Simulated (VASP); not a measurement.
A convergence study with VASP on MgO (rock salt): a few settings are varied, all else stays as given below, so the limit is that of these other settings. The cell's lengths are 1 % over those of the tabulated start and one atom is moved, so it is off equilibrium.

```yaml
crystal:
  lattice:
    - [0.00000, 2.12605, 2.12605]
    - [2.12605, 0.00000, 2.12605]
    - [2.12605, 2.12605, 0.00000]
  atoms:
    - { symbol: Mg, position: [0.00000, 0.00000, 0.00000] }
    - { symbol: O, position: [0.48575, 0.51425, 0.51425] }
```

These are PBEsol GGA, VASP's PBE PAW potentials (set 64) (plane waves; VASP) values and carry that method's errors. The last row used: ADDGRID = .TRUE., 600 eV cut-off, 12×12×12 Γ-centred mesh, Gaussian smearing of 0.050 eV, potentials Mg O.

Gaps are read on the run's mesh, which can miss a band edge.

```
setting                                         E (eV/atom)  pressure (GPa)  gap on the mesh (eV)  plane waves
----------------------------------------------  -----------  --------------  --------------------  -----------
ADDGRID = unset, ENCUT = 300, PREC = Low            -6.3265          -42.73                 4.384          259
ADDGRID = unset, ENCUT = 300, PREC = Normal         -6.3257          -42.72                 4.384          259
ADDGRID = .TRUE., ENCUT = 300, PREC = Normal        -6.3257          -42.73                 4.384          259
ADDGRID = .TRUE., ENCUT = 300, PREC = Accurate      -6.3247          -42.72                 4.384          259
ADDGRID = unset, ENCUT = 400, PREC = Low            -6.2579           -9.38                 4.372          360
ADDGRID = unset, ENCUT = 400, PREC = Normal         -6.2569           -9.39                 4.372          360
ADDGRID = .TRUE., ENCUT = 400, PREC = Normal        -6.2570           -9.39                 4.372          360
ADDGRID = .TRUE., ENCUT = 400, PREC = Accurate      -6.2567           -9.42                 4.372          360
ADDGRID = unset, ENCUT = 500, PREC = Low            -6.2493           -4.22                 4.365          531
ADDGRID = unset, ENCUT = 500, PREC = Normal         -6.2484           -4.23                 4.365          531
ADDGRID = .TRUE., ENCUT = 500, PREC = Normal        -6.2484           -4.23                 4.365          531
ADDGRID = .TRUE., ENCUT = 500, PREC = Accurate      -6.2480           -4.29                 4.365          531
ADDGRID = unset, ENCUT = 600, PREC = Low            -6.2504           -4.41                 4.366          654
ADDGRID = unset, ENCUT = 600, PREC = Normal         -6.2495           -4.42                 4.366          654
ADDGRID = .TRUE., ENCUT = 600, PREC = Normal        -6.2495           -4.41                 4.366          654
ADDGRID = .TRUE., ENCUT = 600, PREC = Accurate      -6.2495           -4.41                 4.366          654
```

 

Left out are rungs that failed or repeat a setting and relaxations that didn't move; long series are thinned to 24 rows.

The compound is MgO in the rock salt structure. The cell was not relaxed at this level, it is distorted from the ideal structure.
